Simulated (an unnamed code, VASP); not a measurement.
# ZrN: VASP beside the unnamed code, part 2 of 2

Wanted: the spread between two codes on one cell, functional and k mesh. The structure shown is the end of the unnamed-code relaxation below.

VASP 6.6.1 and the unnamed code.

So far: The starting structure; the unnamed code: relaxation, PBEsol; VASP: single point, PBEsol, pair 1.

## Step 3: VASP: single point, PBEsol, pair 1 (continued)

Level of this step: PBEsol; plane waves and PAW (Zr_sv, N) (VASP).

Numbers of over 12 decimals in the logs are rounded to 6 here.

From OUTCAR (step 3):

```text
ion  position               nearest neighbor table
   1  0.000  0.000  0.000-   3 2.25   3 2.25   4 2.34   4 2.34   4 2.34   4 2.34   2 3.25   2 3.25
                             2 3.25   2 3.25   2 3.25   2 3.25   2 3.25   2 3.25
   2  0.500  0.500  0.500-   4 2.25   4 2.25   3 2.34   3 2.34   3 2.34   3 2.34   1 3.25   1 3.25
                             1 3.25   1 3.25   1 3.25   1 3.25   1 3.25   1 3.25
   3  0.000  0.000  0.500-   1 2.25   1 2.25   2 2.34   2 2.34   2 2.34   2 2.34
   4  0.500  0.500  0.000-   2 2.25   2 2.25   1 2.34   1 2.34   1 2.34   1 2.34

  LATTYP: Found a simple tetragonal cell.
 ALAT       =     3.3157986600
 C/A-ratio  =     1.3577803258

 Subroutine GETGRP returns: Found 16 space group operations
 (whereof 16 operations were pure point group operations)

The static configuration has the point symmetry D_4h.

 Found    168 irreducible k-points:

   k-points           NKPTS =    168   k-points in BZ     NKDIM =    168   number of bands    NBANDS=     23

   dimension x,y,z NGX =    28 NGY =   28 NGZ =   36
   dimension x,y,z NGXF=    56 NGYF=   56 NGZF=   72

   ENCUT  =  600.0 eV  44.10 Ry    6.64 a.u.   6.62  6.62  8.99*2*pi/ulx,y,z

   NELECT =      34.0000    total number of electrons

 k-points in reciprocal lattice and weights: Automatic mesh
   0.00000000  0.00000000  0.00000000       0.001
   0.07692308  0.00000000  0.00000000       0.002
   0.15384615  0.00000000  0.00000000       0.002
   0.23076923  0.00000000  0.00000000       0.002
   0.30769231  0.00000000  0.00000000       0.002
   0.38461538  0.00000000  0.00000000       0.002
   0.46153846  0.00000000  0.00000000       0.002
   0.07692308  0.07692308  0.00000000       0.002
   0.15384615  0.07692308  0.00000000       0.005
[...]
0.46153846  0.38461538  0.50000000       0.005
   0.46153846  0.46153846  0.50000000       0.002

 average (electrostatic) potential at core
       1 -72.5901       2 -72.5901       3 -57.9973       4 -57.9973

 E-fermi :  11.4775

 k-point     1 :       0.0000    0.0000    0.0000
  band No.  band energies     occupation
    ...
     16       8.8161      2.00000
     17       9.0157      2.00000
     18      10.9473      1.99995
     19      10.9473      1.99995
     20      11.3421      1.87499
     21      12.7352      0.00000
     22      12.8676      0.00000
     23      14.4924      0.00000

 k-point     2 :       0.0769    0.0000    0.0000
  band No.  band energies     occupation
    ...
     15       8.5462      2.00000
     16       8.7635      2.00000
     17       8.8876      2.00000
     18      11.0032      1.99985
     19      11.0236      1.99977
     20      11.5503      0.37852
     21      13.1249      0.00000
     22      13.1805      0.00000
     23      14.5942      0.00000

 k-point     3 :       0.1538    0.0000    0.0000
  band No.  band energies     occupation
    ...
     15       7.9629      2.00000
     16       8.5666      2.00000
     17       9.4901      2.00000
     18      11.1694      1.99579
     19      11.2205      1.98836
     20      12.0406      0.00003
     21      13.8217      0.00000
     22      14.0581      0.00000
     23      14.9745      0.00000

  Total       -4.9397111     -4.9397111      0.0751566      0.0000000     -0.0000000      0.0000000
  in kB     -159.8888460   -159.8888460      2.4326736      0.0000000     -0.0000000      0.0000000
  external PRESSURE =    -105.7816728 kB  Pullay stress =       0.0000000 kB

  energy-cutoff  :      600.00
  volume of cell :       49.50
      direct lattice vectors                 reciprocal lattice vectors
     3.315798660  0.000000000  0.000000000     0.301586466  0.000000000  0.000000000
     0.000000000  3.315798660  0.000000000     0.000000000  0.301586466  0.000000000
     0.000000000  0.000000000  4.502126185     0.000000000  0.000000000  0.222117275

 POSITION                                       TOTAL-FORCE (eV/Angst)
 -----------------------------------------------------------------------------------
      0.00000      0.00000      0.00000         0.000000     -0.000000     -0.000000
      1.65790      1.65790      2.25106        -0.000000      0.000000      0.000000
      0.00000      0.00000      2.25106         0.000000     -0.000000     -0.000000
      1.65790      1.65790      0.00000         0.000000     -0.000000     -0.000000
 -----------------------------------------------------------------------------------
    total drift:                                0.000000      0.000000      0.000000

  FREE ENERGIE OF THE ION-ELECTRON SYSTEM (eV)
  ---------------------------------------------------
  free  energy   TOTEN  =       -42.9665892389 eV

  energy  without entropy=      -42.9558619881  energy(sigma->0) =      -42.96122561

 total charge
# of ion       s       p       d       tot
------------------------------------------
    1        2.158   6.022   1.650   9.830
    2        2.158   6.022   1.650   9.830
    3        1.231   2.436   0.000   3.667
    4        1.231   2.436   0.000   3.667
--------------------------------------------------
tot          6.778  16.917   3.300  26.995

[... 3 further parts left out ...]
```

The run ends at a pressure of -10.58 GPa.

## Step 4: Comparison

Known differences besides the potentials themselves: the unnamed code makes its cores anew for this functional, VASP keeps those of its PBE data sets; the unnamed code's pressure holds a Pulay correction, VASP's none. Total energies have different zeros and are not compared.

The two programs side by side:

```
      quantity  unnamed   VASP  difference
pressure (GPa)  -10.72  -10.58       -0.14
```

## Step 5: unnamed code: relaxation, PBEsol

This run makes the geometry at which the two programs are then compared. The cell compared in this pair holds 44.94 Å³, against 49.50 Å³ for the pair before.

The structure compared here is the end of the unnamed-code relaxation.

input.yaml

```yaml
crystal:
  lattice:
    - [3.12264534, 0.0, 0.0]
    - [0.0, 3.12264534, 0.0]
    - [0.0, 0.0, 4.634615006]
  atoms:
    - { symbol: Zr, position: [0.0, 0.0, 0.0] }
    - { symbol: Zr, position: [0.5, 0.5, 0.5] }
    - { symbol: "N", position: [0.0, 0.0, 0.5] }
    - { symbol: "N", position: [0.5, 0.5, 0.0] }
kpoints:
  mp_grid: { grid: [14, 14, 10] }
scf:
  occupations: { method: fermi_dirac, width: 0.05 }
hamiltonian:
  xc: pbesol
  pseudopotentials: { kind: paw, paw: { folder: soft_1 }, xc_functional: pbe }
basis:
  ecutwfc: 600
output:
  forces: true
  stress: true
relax:
  f_tol: 0.005
  max_steps: 70
  cell: { stress_tol: 0.02, p_target: 0, fix: [a, b, alpha, beta, gamma] }
```

Launch:

```sh
> dft run input.yaml --threads 4 --pin off --max-ram 10240MiB --backend cpu --events-out ev --progress --plain --runs-dir out
```

Log:

```text
[...]
Crystal: 4 atoms, lattice volume = 45.192 Å³
Basis set: ecut = 600 eV, 1507 PW (Γ), exchange–correlation on 50×50×80 points (8 copies of the dense FFT grid, shifted against one another)
Bands: 21, of which v1, the nominal top of the filled ones, is band 17 counted from 1 (16 counted from 0)
Symmetry: 32 space group operations
[...]
k-points: 216 of 1960
[...]
0.000000       0.000000      -0.000776
  P = ⅓ Tr σ = 15.8097 GPa (158.097 kbar)
--- Relaxed structure (4 steps of the walk, 4 accepted, 1 SCFs on fresh bases) ---
[...]
cell:  # Å, volume = 44.9354 Å³
    - [3.12264534, 0, 0]
    - [0, 3.12264534, 0]
    - [0, 0, 4.608323]
  atoms:
    - { symbol: Zr, position: [0, 0, 0] }
    - { symbol: Zr, position: [0.500000, 0.500000, 0.5] }
    - { symbol: N, position: [0, 0, 0.5] }
    - { symbol: N, position: [0.500000, 0.500000, 0] }
[key lines of the parts left out:]
SCF converged after 4 iterations
Free energy (F): -9021.802948 eV
Fermi energy:    18.843445 eV
```

Elapsed: 15 s, on 4 threads of Intel Xeon Platinum 8223CL at 3.00GHz (Skylake/Cascade Lake), shared host; peak memory 0.65 GiB.

## Step 6: VASP: single point, PBEsol, pair 2

The same cell, functional, mesh and smearing now go to VASP, with its own data sets.

INCAR

```
SYSTEM = ZrN
PREC = Accurate
ENCUT = 600
EDIFF = 1E-06
NELM = 120
ISMEAR = -1
SIGMA = 0.05
LREAL = .FALSE.
ALGO = Normal
GGA = PS
NBANDS = 23
LASPH = .TRUE.
LORBIT = 11
LWAVE = .FALSE.
LCHARG = .FALSE.
ISIF = 2
GGA_COMPAT = .FALSE.
KPAR = 2
```

POSCAR

```
ZrN
1.0
    3.1226453400      0.0000000000      0.0000000000
    0.0000000000      3.1226453400      0.0000000000
    0.0000000000      0.0000000000      4.6083233244
Zr N
2 2
Direct
    0.0000000000      0.0000000000      0.0000000000
    0.5000000000      0.5000000000      0.5000000000
    0.0000000000      0.0000000000      0.5000000000
    0.5000000000      0.5000000000      0.0000000000
```

KPOINTS

```
Automatic mesh
0
Gamma
14 14 10
0 0 0
```

PAW data sets: Zr_sv and N (PBE family, release 64).

Launch:

```sh
> mpirun -np 2 vasp_std
```

Log:

```text
[banner, memory and clock lines left out]
running    2 mpi-ranks, on    1 nodes
[...]
[... a notice as in an earlier step ...]

 LDA part: xc-table for (Slater+PW92), standard interpolation
 POSCAR, INCAR and KPOINTS ok, starting setup
[...]
entering main loop
       N       E                     dE             d eps       ncg     rms          rms(c)
DAV:   1     0.331689673345E+03    0.33169E+03   -0.20961E+04  9936   0.172E+03
DAV:   2    -0.245672552118E+02   -0.35626E+03   -0.34196E+03 11558   0.454E+02
DAV:   3    -0.483202538527E+02   -0.23753E+02   -0.23507E+02 16764   0.108E+02
DAV:   4    -0.493175469970E+02   -0.99729E+00   -0.99617E+00 13164   0.175E+01
[...]
DAV:  11    -0.429057157547E+02   -0.21833E-04   -0.38627E-04 15118   0.171E-01    0.232E-02
DAV:  12    -0.429057063158E+02    0.94389E-05   -0.12208E-05 12877   0.301E-02    0.696E-03
DAV:  13    -0.429057065092E+02   -0.19347E-06   -0.24429E-06 10313   0.118E-02
   1 F= -.42905707E+02 E0= -.42899593E+02  d E =-.122278E-01
```

Hardware: 2 MPI ranks of AMD EPYC 9R45 (Zen 5), shared host.

Parts of OUTCAR (step 6):

```text
  Total        6.7506157      6.7506157      0.0444688      0.0000000      0.0000000      0.0000000
  in kB      240.6942431    240.6942431      1.5855407      0.0000000      0.0000000      0.0000000
  external PRESSURE =     160.9913423 kB  Pullay stress =       0.0000000 kB

 POSITION                                       TOTAL-FORCE (eV/Angst)
 -----------------------------------------------------------------------------------
      0.00000      0.00000      0.00000         0.000000      0.000000      0.000000
      1.56132      1.56132      2.30416         0.000000      0.000000     -0.000000
      0.00000      0.00000      2.30416         0.000000      0.000000      0.000000
      1.56132      1.56132      0.00000        -0.000000     -0.000000      0.000000
 -----------------------------------------------------------------------------------
    total drift:                                0.000000      0.000000      0.000000

  FREE ENERGIE OF THE ION-ELECTRON SYSTEM (eV)
  ---------------------------------------------------
  free  energy   TOTEN  =       -42.9057065092 eV

  energy  without entropy=      -42.8934786593  energy(sigma->0) =      -42.89959258

[... 3 further parts left out ...]
[key lines of the parts left out:]
E-fermi :  12.7513
```

The run ends at a pressure of 16.10 GPa.

## Step 7: Comparison

The two programs side by side:

```
      quantity  unnamed  VASP  difference
pressure (GPa)   15.81  16.10       -0.29
```

## Step 8: Summary of results

| Quantity | Value |
| --- | --- |
| difference in pressure (single point, PBEsol, pair 1) | -0.14 GPa |
| difference in pressure (single point, PBEsol, pair 2) | -0.29 GPa |

In words: The difference in pressure is -0.29 GPa (single point, PBEsol, pair 2), within the 1 GPa picked in this series as the mark of a large difference. Such differences can come from data sets, numerical settings and the points named under the comparisons, not from the functional's error against experiment.

[Lines on the potential files, build, host, timing and source positions are cut from VASP's logs without a mark.]

[Logs are printed without paths, hosts, clocks, repeated set-up lines and the standing remarks that a program may print on its own settings, such as how far it seeks lower states.]

[Hosts, paths, dates, database ids (printed as entryN), source tags and the programs' standing remarks are cut or masked in the printed files.]

[VASP runs that did not converge can be left out without a line of their own.]
